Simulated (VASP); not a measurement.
Here is a VASP 6.6.1 calculation.

INCAR

```
PREC = Accurate ; ENCUT = 520
EDIFF = 1E-7 ; ISMEAR = -1
SIGMA = 0.1 ; LREAL = False
LASPH = True ; NELM = 150
ALGO = Normal ; ISIF = 2
LWAVE = False ; LCHARG = False
ISPIN = 2 ; MAGMOM = 0 0 0 0
LORBIT = 11 ; LMAXMIX = 6
LDAU = True ; LDAUTYPE = 2
LDAUL = -1 -1 -1 3 ; LDAUU = 0 0 0 3.12
LDAUJ = 0 0 0 0 ; LDAUPRINT = 1
GGA = PE ; NBANDS = 33
```

KPOINTS

```
Automatic mesh
0
Gamma
  5 5 4
  0 0.5 0.5
```

Contents of POSCAR:

```
YbGeBH
1.0
    1.9681710000      3.4782240000     -0.0632520000
   -1.9306250000      3.4565470000     -0.0448000000
   -0.0213350000     -0.0721320000      4.2759650000
B H Ge Yb
1 1 1 1
Direct
    0.6502150000      0.6881860000      0.5493520000
    0.6887940000      0.6817220000      0.9175710000
    0.3523700000      0.3465350000      0.4504580000
    0.9879120000      0.0042550000      0.0235580000
```

Potentials or basis: VASP PAW PBE potentials, release 64 (B, H, Ge_d, Yb).

Command:

```sh
$ cat potpaw_PBE.64/B/POTCAR potpaw_PBE.64/H/POTCAR potpaw_PBE.64/Ge_d/POTCAR potpaw_PBE.64/Yb/POTCAR > POTCAR
$ mpirun -np 1 vasp_std > vasp.out
```

Question: What does it give for the band gap on the k mesh?

Answer: None (metal or under the smearing width).

Question: What does it give for the largest force?

Answer: 1.923 eV/Å.

Forces in eV/Å, atoms in the order of the input:
```
B    0.441  0.505  1.803
H   -0.104 -0.358 -1.468
Ge  -0.426 -0.658  0.493
Yb   0.089  0.510 -0.827
```

Caveat: the k mesh is coarse (spacing up to 0.37 Å⁻¹), so the values aren't converged; spin-orbit coupling is left out, which moves the levels of the heavy elements. The state reached can hang on the start; a lower one may exist.

Time and hardware: the PBE+U single point behind this (4 atoms in its input) took 3.5 min of wall time on one MPI rank of Intel Xeon 6975P-C (Granite Rapids). The host was shared with other jobs, which can slow a run.
